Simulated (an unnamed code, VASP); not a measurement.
**Cross-check of SnS2 between VASP and the unnamed code**

Wanted: the spread between two codes on one cell, functional and k mesh. The cell is taken from a series of runs on this material, whose earlier steps may have relaxed, scaled, displaced or heated it; both programs get it as it stands.

Main program and level: unnamed code; plane waves, with VASP 6.6.1 beside it; PBE.

**1. The starting structure**

The cell holds 3 atoms: 1 Sn and 2 S. Its edges and angles: a = 3.615 Å, b = 3.724 Å, c = 30.000 Å, α = 90.0°, β = 90.0°, γ = 119.0°. Vacuum lies along c.

**2. VASP: zone-centre phonons, PBE**

Second derivatives magnify differences that forces hide, and they need a tight electronic threshold.

Lines of VASP's logs that name or quote its potential files are left out.

The input, INCAR:

```
SYSTEM = SnS2
PREC = Accurate
ENCUT = 500
EDIFF = 1E-08
NELM = 120
ISMEAR = 0
SIGMA = 0.01
LREAL = .FALSE.
ALGO = Normal
GGA = PE
NBANDS = 19
LORBIT = 11
LWAVE = .FALSE.
LCHARG = .FALSE.
ISIF = 2
IBRION = 8
LASPH = .TRUE.
GGA_COMPAT = .FALSE.
EFERMI = MIDGAP
NELMDL = -8
KPAR = 2
```

The input, POSCAR:

```
SnS2
1.0
    3.6146835412      0.0000000000      0.0000000000
   -1.8073417706      3.2556240841      0.0000000000
    0.0000000000      0.0000000000     30.0000000000
Sn S
1 2
Direct
    0.3334254002      0.6668508003      0.3333333333
    0.6666206333      0.3332412665      0.3870192398
    0.6666206333      0.3332412665      0.2796474268
```

The input, KPOINTS:

```
Automatic mesh
0
Gamma
9 9 1
0 0 0
```

PAW data sets: Sn_d and S (PBE family, release 64).

Command:

```console
mpirun -np 2 vasp_std
```

Numbers of over 12 decimals in the logs are rounded to 6 here.

The program printed:

```text
[banner, memory and clock lines left out]
running    2 mpi-ranks, on    1 nodes
 distrk:  each k-point on    1 cores,    2 groups
 distr:  one band on    1 cores,    1 groups

 POSCAR found type information on POSCAR SnS
 POSCAR found :  2 types and       3 ions
 LDA part: xc-table for (Slater+PW92), standard interpolation
 POSCAR, INCAR and KPOINTS ok, starting setup
 FFT: planning ... GRIDC
 FFT: planning ... GRID_SOFT
 FFT: planning ... GRID
 WAVECAR not read
 entering main loop
       N       E                     dE             d eps       ncg     rms          rms(c)
DAV:   1     0.180983121412E+03    0.18098E+03   -0.10343E+04  1142   0.999E+02
DAV:   2     0.105593426048E+02   -0.17042E+03   -0.16595E+03  1313   0.222E+02
DAV:   3    -0.121518549418E+02   -0.22711E+02   -0.22512E+02  1163   0.923E+01
DAV:   4    -0.129484544924E+02   -0.79660E+00   -0.79508E+00  1408   0.206E+01
DAV:   5    -0.129616670860E+02   -0.13213E-01   -0.13210E-01  1394   0.267E+00
DAV:   6    -0.129621185334E+02   -0.45145E-03   -0.45144E-03  1420   0.396E-01
DAV:   7    -0.129621231354E+02   -0.46021E-05   -0.46021E-05  1416   0.412E-02
DAV:   8    -0.129621233208E+02   -0.18539E-06   -0.18526E-06  1442   0.710E-03    0.749E+00
DAV:   9    -0.123347359993E+02    0.62739E+00   -0.15715E+00  1485   0.118E+01    0.559E+00
DAV:  10    -0.123133243848E+02    0.21412E-01   -0.39682E-01  1097   0.362E+00    0.106E+00
DAV:  11    -0.123075236873E+02    0.58007E-02   -0.50260E-02  1213   0.195E+00    0.621E-01
DAV:  12    -0.123077986136E+02   -0.27493E-03   -0.39764E-03  1116   0.430E-01    0.146E-01
DAV:  13    -0.123078438469E+02   -0.45233E-04   -0.50882E-04  1479   0.188E-01    0.105E-01
DAV:  14    -0.123079716265E+02   -0.12778E-03   -0.14474E-04  1040   0.726E-02    0.257E-02
[...]
DAV:  21    -0.123081140190E+02   -0.66381E-05   -0.30940E-07  1118   0.147E-03    0.122E-03
DAV:  22    -0.123081152765E+02   -0.12575E-05   -0.22688E-08  1069   0.523E-04    0.179E-04
DAV:  23    -0.123081162475E+02   -0.97098E-06   -0.19512E-08  1022   0.446E-04    0.232E-04
DAV:  24    -0.123081165598E+02   -0.31233E-06   -0.37816E-09  1052   0.212E-04    0.151E-04
DAV:  25    -0.123081167631E+02   -0.20327E-06   -0.35195E-09   993   0.155E-04    0.455E-05
DAV:  26    -0.123081167902E+02   -0.27076E-07   -0.88019E-11  1008   0.710E-05    0.699E-05
DAV:  27    -0.123081168077E+02   -0.17510E-07    0.14123E-10   891   0.506E-05    0.115E-05
DAV:  28    -0.123081168144E+02   -0.66739E-08    0.27781E-10   831   0.315E-05
   1 F= -.12308117E+02 E0= -.12308117E+02  d E =0.000000E+00
 Linear response reoptimize wavefunctions to high precision
DAV:   1    -0.123081168193E+02   -0.49213E-08    0.27399E-10   988   0.238E-05
DAV:   2    -0.123081168193E+02   -0.90949E-11    0.29400E-10   682   0.980E-06
 Linear response DOF=           6
 Linear response progress:
  Degree of freedom:   1/  6
       N       E                     dE             d eps       ncg     rms          rms(c)
RMM:   1    -0.206628170839E+00   -0.20663E+00    0.87359E-01  1826   0.142E+01
RMM:   2    -0.211716872905E+00   -0.50887E-02   -0.16026E-02  2755   0.991E-01    0.908E-02
RMM:   3    -0.211545074672E+00    0.17180E-03   -0.14637E-03  2947   0.260E-01    0.505E-02
RMM:   4    -0.211170493378E+00    0.37458E-03   -0.14351E-04  3034   0.925E-02    0.216E-02
RMM:   5    -0.211025661812E+00    0.14483E-03   -0.26224E-05  3049   0.370E-02    0.580E-03
RMM:   6    -0.211021672709E+00    0.39891E-05   -0.34880E-06  3321   0.147E-02    0.215E-03
RMM:   7    -0.211029560227E+00   -0.78875E-05   -0.11973E-07  3341   0.581E-03    0.364E-04
RMM:   8    -0.211032854558E+00   -0.32943E-05    0.37878E-07  3492   0.246E-03    0.722E-05
RMM:   9    -0.211033263007E+00   -0.40845E-06    0.32200E-07  3391   0.108E-03    0.449E-05
RMM:  10    -0.211033445719E+00   -0.18271E-06    0.18808E-07  3507   0.497E-04    0.137E-05
RMM:  11    -0.211033363977E+00    0.81742E-07    0.18737E-07  3496   0.225E-04    0.187E-05
RMM:  12    -0.211033398974E+00   -0.34997E-07    0.10622E-07  3376   0.109E-04    0.350E-06
RMM:  13    -0.211033369560E+00    0.29415E-07    0.68265E-08  3524   0.549E-05    0.337E-06
RMM:  14    -0.211033352474E+00    0.17086E-07    0.41972E-08  3395   0.277E-05    0.235E-06
RMM:  15    -0.211033339472E+00    0.13002E-07    0.18420E-08  3267   0.150E-05    0.367E-07
RMM:  16    -0.211033342241E+00   -0.27687E-08    0.13860E-08  2638   0.817E-06    0.806E-07
 first order change of Fermi-energy   0.38753E-04
 force on displaced ion       1 direction 1 :  -4.876  -0.002   0.000
 Linear response progress:
  Degree of freedom:   2/  6
       N       E                     dE             d eps       ncg     rms          rms(c)
RMM:   1    -0.207195121089E+00   -0.20720E+00    0.85071E-01  1116   0.141E+01
RMM:   2    -0.212377944548E+00   -0.51828E-02   -0.15595E-02  1679   0.970E-01    0.909E-02
RMM:   3    -0.212197708112E+00    0.18024E-03   -0.14538E-03  1823   0.254E-01    0.505E-02
RMM:   4    -0.211824285944E+00    0.37342E-03   -0.13731E-04  1850   0.871E-02    0.221E-02
RMM:   5    -0.211668174494E+00    0.15611E-03   -0.25380E-05  1867   0.355E-02    0.596E-03
RMM:   6    -0.211665085144E+00    0.30894E-05   -0.32740E-06  2026   0.139E-02    0.227E-03
RMM:   7    -0.211674094656E+00   -0.90095E-05   -0.51679E-07  2010   0.553E-03    0.366E-04
[...]
Degree of freedom:   3/  6
       N       E                     dE             d eps       ncg     rms          rms(c)
RMM:   1    -0.238737416891E+00   -0.23874E+00    0.10029E+00  1103   0.143E+01
RMM:   2    -0.242313772513E+00   -0.35764E-02   -0.17855E-02  1722   0.102E+00    0.191E-01
RMM:   3    -0.241107428105E+00    0.12063E-02   -0.24922E-03  1936   0.324E-01    0.105E-01
RMM:   4    -0.240291234477E+00    0.81619E-03   -0.43171E-04  1897   0.144E-01    0.623E-02
RMM:   5    -0.239669204692E+00    0.62203E-03   -0.17557E-04  1888   0.898E-02    0.239E-02
RMM:   6    -0.239605283389E+00    0.63921E-04   -0.31072E-05  2065   0.330E-02    0.142E-02
RMM:   7    -0.239704437393E+00   -0.99154E-04   -0.23167E-06  1870   0.162E-02    0.486E-03
RMM:   8    -0.239711651080E+00   -0.72137E-05   -0.12735E-06  1937   0.548E-03    0.130E-03
RMM:   9    -0.239718630190E+00   -0.69791E-05    0.17710E-06  1972   0.215E-03    0.496E-04
RMM:  10    -0.239721931843E+00   -0.33017E-05   -0.47701E-07  1885   0.997E-04    0.283E-04
RMM:  11    -0.239722806061E+00   -0.87422E-06   -0.35903E-07  1944   0.586E-04    0.109E-04
RMM:  12    -0.239722159654E+00    0.64641E-06   -0.94001E-08  1886   0.466E-04    0.118E-04
RMM:  13    -0.239721331336E+00    0.82832E-06    0.12173E-07  1912   0.251E-04    0.435E-05
RMM:  14    -0.239721404520E+00   -0.73184E-07    0.92258E-08  2000   0.118E-04    0.353E-05
RMM:  15    -0.239721650046E+00   -0.24553E-06    0.16608E-09  1886   0.683E-05    0.382E-05
RMM:  16    -0.239721616634E+00    0.33412E-07    0.42184E-08  2031   0.304E-05    0.103E-05
RMM:  17    -0.239721615669E+00    0.96530E-09   -0.23965E-09  1830   0.282E-05    0.357E-06
 first order change of Fermi-energy  -0.85860E-03
 force on displaced ion       1 direction 3 :   0.000  -0.035 -15.556
 Linear response progress:
  Degree of freedom:   4/  6
       N       E                     dE             d eps       ncg     rms          rms(c)
RMM:   1    -0.100675222505E+00   -0.10068E+00    0.92575E-03  3568   0.176E+00
RMM:   2    -0.100084681927E+00    0.59054E-03   -0.37198E-03  2732   0.384E-01    0.122E-01
RMM:   3    -0.100476574779E+00   -0.39189E-03   -0.31728E-04  2996   0.117E-01    0.582E-02
RMM:   4    -0.100895215257E+00   -0.41864E-03   -0.86985E-05  3028   0.547E-02    0.133E-02
RMM:   5    -0.100959718778E+00   -0.64504E-04   -0.78163E-06  3215   0.175E-02    0.630E-03
RMM:   6    -0.100946225922E+00    0.13493E-04   -0.84988E-07  3159   0.511E-03    0.279E-03
RMM:   7    -0.100963002099E+00   -0.16776E-04   -0.20986E-07  3119   0.237E-03    0.573E-04
RMM:   8    -0.100961725408E+00    0.12767E-05    0.66505E-07  3359   0.653E-04    0.145E-04
RMM:   9    -0.100961135198E+00    0.59021E-06    0.19058E-07  3184   0.243E-04    0.376E-05
RMM:  10    -0.100961519986E+00   -0.38479E-06   -0.43993E-08  3439   0.883E-05    0.170E-05
RMM:  11    -0.100961605225E+00   -0.85239E-07    0.39676E-07  3426   0.303E-05    0.117E-05
RMM:  12    -0.100961602630E+00    0.25951E-08    0.99120E-08  3316   0.141E-05    0.381E-06
 first order change of Fermi-energy   0.92901E-04
 force on displaced ion       2 direction 1 :  -0.308  -0.005   0.002
 Linear response progress:
  Degree of freedom:   5/  6
       N       E                     dE             d eps       ncg     rms          rms(c)
RMM:   1    -0.101776553314E+00   -0.10178E+00    0.66199E-03  2170   0.176E+00
RMM:   2    -0.100855500156E+00    0.92105E-03   -0.36313E-03  1699   0.372E-01    0.124E-01
RMM:   3    -0.101249140741E+00   -0.39364E-03   -0.32558E-04  1833   0.114E-01    0.592E-02
RMM:   4    -0.101675636672E+00   -0.42650E-03   -0.10175E-04  1849   0.562E-02    0.134E-02
RMM:   5    -0.101712911611E+00   -0.37275E-04   -0.84298E-06  1980   0.174E-02    0.661E-03
RMM:   6    -0.101707025108E+00    0.58865E-05   -0.12648E-06  1893   0.613E-03    0.289E-03
RMM:   7    -0.101710704690E+00   -0.36796E-05   -0.95555E-08  1954   0.179E-03    0.190E-03
RMM:   8    -0.101724275587E+00   -0.13571E-04   -0.10150E-07  1836   0.150E-03    0.221E-04
RMM:   9    -0.101724646884E+00   -0.37130E-06   -0.52537E-08  2050   0.386E-04    0.119E-04
RMM:  10    -0.101724155567E+00    0.49132E-06   -0.10803E-07  1938   0.161E-04    0.326E-05
RMM:  11    -0.101724485897E+00   -0.33033E-06   -0.34442E-07  2110   0.646E-05    0.148E-05
RMM:  12    -0.101724516963E+00   -0.31066E-07    0.45299E-07  2042   0.276E-05    0.790E-06
RMM:  13    -0.101724545797E+00   -0.28833E-07    0.10983E-09  2091   0.120E-05    0.202E-06
RMM:  14    -0.101724547402E+00   -0.16057E-08    0.17079E-08  1857   0.127E-05    0.229E-06
 first order change of Fermi-energy  -0.90865E-01
 force on displaced ion       2 direction 2 :   0.000   0.180   0.285
 Linear response progress:
  Degree of freedom:   6/  6
       N       E                     dE             d eps       ncg     rms          rms(c)
RMM:   1    -0.142656211849E+00   -0.14266E+00    0.38556E-03  2145   0.186E+00
RMM:   2    -0.139766679023E+00    0.28895E-02   -0.47705E-03  1814   0.376E-01    0.174E-01
RMM:   3    -0.139539263498E+00    0.22742E-03   -0.48932E-04  1881   0.123E-01    0.792E-02
RMM:   4    -0.139499215468E+00    0.40048E-04   -0.14310E-04  1908   0.624E-02    0.431E-02
RMM:   5    -0.139513303718E+00   -0.14088E-04   -0.29927E-05  1941   0.298E-02    0.141E-02
RMM:   6    -0.139521571655E+00   -0.82679E-05   -0.30825E-06  1962   0.105E-02    0.510E-03
RMM:   7    -0.139520171886E+00    0.13998E-05   -0.78835E-07  1845   0.485E-03    0.100E-03
RMM:   8    -0.139522815846E+00   -0.26440E-05   -0.18831E-07  1922   0.184E-03    0.809E-04
RMM:   9    -0.139525070721E+00   -0.22549E-05   -0.46020E-07  1816   0.943E-04    0.246E-04
RMM:  10    -0.139526256979E+00   -0.11863E-05   -0.13600E-06  1955   0.557E-04    0.183E-04
RMM:  11    -0.139527759511E+00   -0.15025E-05   -0.16702E-07  1952   0.517E-04    0.107E-04
RMM:  12    -0.139529033773E+00   -0.12743E-05    0.41949E-08  1967   0.320E-04    0.436E-05
RMM:  13    -0.139529433469E+00   -0.39970E-06   -0.23354E-07  2008   0.196E-04    0.382E-05
RMM:  14    -0.139529503291E+00   -0.69822E-07    0.32949E-07  2041   0.127E-04    0.101E-05
RMM:  15    -0.139529530433E+00   -0.27142E-07   -0.23216E-07  1893   0.638E-05    0.868E-06
RMM:  16    -0.139529581156E+00   -0.50722E-07    0.10518E-07  1911   0.498E-05    0.352E-06
RMM:  17    -0.139529589667E+00   -0.85118E-08   -0.60488E-08  1914   0.268E-05    0.303E-06
 first order change of Fermi-energy   0.29607E+00
 force on displaced ion       2 direction 3 :  -0.000   0.279 -10.908
 Linear response finished
```

From OUTCAR (step 2):

```text
ion  position               nearest neighbor table
   1  0.333  0.667  0.333-   2 2.65   3 2.65   2 2.65   3 2.65   2 2.70   3 2.70
   2  0.667  0.333  0.387-   1 2.65   1 2.65   1 2.70
   3  0.667  0.333  0.280-   1 2.65   1 2.65   1 2.70

  LATTYP: Found a base centered orthorhombic cell.
 ALAT       =     3.6146835412
 B/A-ratio  =     1.8013328398
 C/A-ratio  =     8.2994817273

 Subroutine GETGRP returns: Found  4 space group operations
 (whereof  2 operations were pure point group operations)

The static configuration has the point symmetry C_1h.
 The point group associated with its full space group is C_2v.

 Found     25 irreducible k-points:

   k-points           NKPTS =     25   k-points in BZ     NKDIM =     25   number of bands    NBANDS=     19

   dimension x,y,z NGX =    28 NGY =   28 NGZ =  224
   dimension x,y,z NGXF=    56 NGYF=   56 NGZF=  448

   ENCUT  =  500.0 eV  36.75 Ry    6.06 a.u.   6.59  6.79 54.70*2*pi/ulx,y,z

   NELECT =      26.0000    total number of electrons

 k-points in reciprocal lattice and weights: Automatic mesh
   0.00000000  0.00000000  0.00000000       0.012
   0.11111111 -0.00000000  0.00000000       0.049
   0.22222222 -0.00000000  0.00000000       0.049
   0.33333333 -0.00000000  0.00000000       0.049
   0.44444444 -0.00000000  0.00000000       0.049
   0.00000000  0.11111111  0.00000000       0.025
   0.11111111  0.11111111  0.00000000       0.049
   0.22222222  0.11111111  0.00000000       0.049
   0.33333333  0.11111111  0.00000000       0.049
[...]
0.00000000  0.44444444  0.00000000       0.025
   0.11111111  0.44444444  0.00000000       0.025

 average (electrostatic) potential at core
       1-111.2655       2 -94.9486       3 -94.9486

  Total       -0.5614467     -2.3931278     -0.0532857      0.0000000      0.0000000      0.0000000
  in kB       -2.5479643    -10.8605217     -0.2418218      0.0000000      0.0000000      0.0000000
  external PRESSURE =      -4.5501026 kB  Pullay stress =       0.0000000 kB

  energy-cutoff  :      500.00
  volume of cell :      353.04
      direct lattice vectors                 reciprocal lattice vectors
     3.614683541  0.000000000  0.000000000     0.276649391  0.153580385  0.000000000
    -1.807341771  3.255624084  0.000000000     0.000000000  0.307160770  0.000000000
     0.000000000  0.000000000 30.000000000     0.000000000  0.000000000  0.033333333

 POSITION                                       TOTAL-FORCE (eV/Angst)
 -----------------------------------------------------------------------------------
      0.00000      2.17102     10.00000         0.000000     -0.001016      0.000000
      1.80734      1.08491     11.61058         0.000000      0.000508     -0.008516
      1.80734      1.08491      8.38942         0.000000      0.000508      0.008516
 -----------------------------------------------------------------------------------
    total drift:                               -0.000001      0.001191      0.000015

 Eigenvectors and eigenvalues of the dynamical matrix
 ----------------------------------------------------

   1 f  =   10.340542 THz    64.971540 2PiTHz  344.923345 cm-1    42.765025 meV
             X         Y         Z           dx          dy          dz
      0.000000  2.171016 10.000000     0.000000   -0.020940   -0.000000
      1.807342  1.084908 11.610577    -0.000000    0.020352   -0.706659
      1.807342  1.084908  8.389423    -0.000000    0.020352    0.706659

   2 f  =    9.567359 THz    60.113490 2PiTHz  319.132749 cm-1    39.567400 meV
             X         Y         Z           dx          dy          dz
      0.000000  2.171016 10.000000     0.000000   -0.000000    0.591545
      1.807342  1.084908 11.610577    -0.000000    0.015287   -0.569915
      1.807342  1.084908  8.389423    -0.000000   -0.015287   -0.569915

   3 f  =    5.364242 THz    33.704526 2PiTHz  178.931850 cm-1    22.184712 meV
             X         Y         Z           dx          dy          dz
      0.000000  2.171016 10.000000     0.590674    0.000000   -0.000000
      1.807342  1.084908 11.610577    -0.570572   -0.000000   -0.000000
      1.807342  1.084908  8.389423    -0.570572   -0.000000   -0.000000

   4 f  =    4.934037 THz    31.001472 2PiTHz  164.581773 cm-1    20.405530 meV
             X         Y         Z           dx          dy          dz
      0.000000  2.171016 10.000000    -0.000000    0.592450    0.000000
      1.807342  1.084908 11.610577     0.000000   -0.569094   -0.025168
      1.807342  1.084908  8.389423     0.000000   -0.569094    0.025168

   5 f/i=    0.003995 THz     0.025103 2PiTHz    0.133266 cm-1     0.016523 meV
             X         Y         Z           dx          dy          dz
      0.000000  2.171016 10.000000     0.000000    0.805335   -0.000000
      1.807342  1.084908 11.610577     0.000000    0.419187    0.000141
      1.807342  1.084908  8.389423     0.000000    0.419187   -0.000141

   6 f/i=    0.006559 THz     0.041212 2PiTHz    0.218790 cm-1     0.027126 meV
             X         Y         Z           dx          dy          dz
      0.000000  2.171016 10.000000    -0.000000    0.000000    0.806167
      1.807342  1.084908 11.610577    -0.000000    0.000173    0.418386
      1.807342  1.084908  8.389423    -0.000000   -0.000173    0.418386

   7 f/i=    0.010434 THz     0.065561 2PiTHz    0.348052 cm-1     0.043153 meV
             X         Y         Z           dx          dy          dz
      0.000000  2.171016 10.000000     0.806910   -0.000000    0.000000
      1.807342  1.084908 11.610577     0.417669   -0.000000    0.000000
      1.807342  1.084908  8.389423     0.417669   -0.000000    0.000000

   8 f/i=    3.748021 THz    23.549507 2PiTHz  125.020507 cm-1    15.500560 meV
             X         Y         Z           dx          dy          dz
      0.000000  2.171016 10.000000    -0.000000    0.000000   -0.000000
      1.807342  1.084908 11.610577    -0.707107   -0.000000   -0.000000
      1.807342  1.084908  8.389423     0.707107    0.000000   -0.000000

   9 f/i=    4.318236 THz    27.132275 2PiTHz  144.040837 cm-1    17.858780 meV
             X         Y         Z           dx          dy          dz
      0.000000  2.171016 10.000000    -0.000000    0.000000    0.012989
      1.807342  1.084908 11.610577     0.000000   -0.706941   -0.012222
      1.807342  1.084908  8.389423    -0.000000    0.706941   -0.012222

 ELASTIC MODULI CONTR FROM IONIC RELAXATION (kBar)
 Direction    XX          YY          ZZ          XY          YZ          ZX
 --------------------------------------------------------------------------------
 XX          -3.1357     -2.6102    -30.3486     -0.0000     -0.0000     -0.0000
 YY          -2.6102     -2.9652    -19.9262     -0.0000     -0.0000     -0.0000
 ZZ         -30.3486    -19.9262   -329.6719     -0.0000      0.0000     -0.0000
 XY          -0.0000     -0.0000     -0.0000     -0.0119     -0.0000     -0.0000
 YZ          -0.0000     -0.0000      0.0000     -0.0000     -0.1487      0.0000
 ZX          -0.0000     -0.0000     -0.0000     -0.0000      0.0000      0.0000
 --------------------------------------------------------------------------------
```

(Part 1 of 2 ends here.)

[Lines on the potential files, build, host, timing and source positions are cut from VASP's logs without a mark.]

[Logs are printed without paths, hosts, clocks, repeated set-up lines and the standing remarks that a program may print on its own settings, such as how far it seeks lower states.]

[Hosts, paths, dates, database ids (printed as entryN), source tags and the programs' standing remarks are cut or masked in the printed files.]

[VASP runs that did not converge can be left out without a line of their own.]
